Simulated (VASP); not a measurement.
Method: PBE GGA, VASP's PBE PAW potentials (set 64) (plane waves; VASP).

VASP input:

**KPOINTS**
```
Automatic mesh
0
Gamma
6 6 3
0 0 0
```

File POSCAR:
```
ZrS2
1.0
  3.6904528409   0.0000000000   0.0000000000
 -1.8452264204   3.1960259343   0.0000000000
  0.0000000000   0.0000000000   6.4211314670
Zr S
1 2
Cartesian
  0.0000000000   0.0000000000   0.0000000000
 -0.0000018452   2.1306850215   1.4473053026
  1.8452282657   1.0653409128   4.9738261644
```

### INCAR
```
NELM=100
ISIF=3
PREC=Accurate
LASPH=T   # aspherical one-centre terms
ENCUT=480   # plane-wave cut-off (eV)
NSW=60
SIGMA=0.05   # width (eV)
EDIFFG=-0.02   # ionic stop
EDIFF=1E-6   # SCF stop (eV)
LCHARG=F
GGA=PE   # PBE
ALGO=Normal   # blocked Davidson
IBRION=2
SYSTEM=ZrS2
LMAXMIX=4   # l cut-off of mixed one-centre charges
LREAL=F
ISMEAR=0   # Gaussian
LWAVE=F
```

POTCAR, in this order: Zr_sv S (PBE.64 set). Program: vasp_std.

Without a dispersion term in the relaxation, distances and binding between the weakly bound layers, chains or molecules are unreliable, and so is what depends on them.

Question: Predict the energy per atom (σ→0).

Answer: 
The energy per atom (σ→0) is -7.144 eV/atom.

OSZICAR:
```
...
   3 F= -.21431422E+02 E0= -.21431422E+02  d E =-.899657E-04
       N       E                     dE             d eps       ncg     rms          rms(c)
DAV:   1    -0.214316916101E+02   -0.26893E-03   -0.10913E-02   544   0.808E-01    0.894E-02
DAV:   2    -0.214315194055E+02    0.17220E-03   -0.74526E-04   616   0.198E-01    0.438E-02
DAV:   3    -0.214314911295E+02    0.28276E-04   -0.74864E-05   736   0.540E-02    0.208E-02
DAV:   4    -0.214314843982E+02    0.67312E-05   -0.25188E-05   824   0.300E-02    0.102E-02
DAV:   5    -0.214314836136E+02    0.78460E-06   -0.38702E-06   656   0.110E-02
   4 F= -.21431484E+02 E0= -.21431484E+02  d E =-.617289E-04
```

The compound is ZrS2 in the 1T layered structure. This run relaxes it. Symmetry was kept, so distortions that lower it aren't found. The start is the result of an earlier pass.
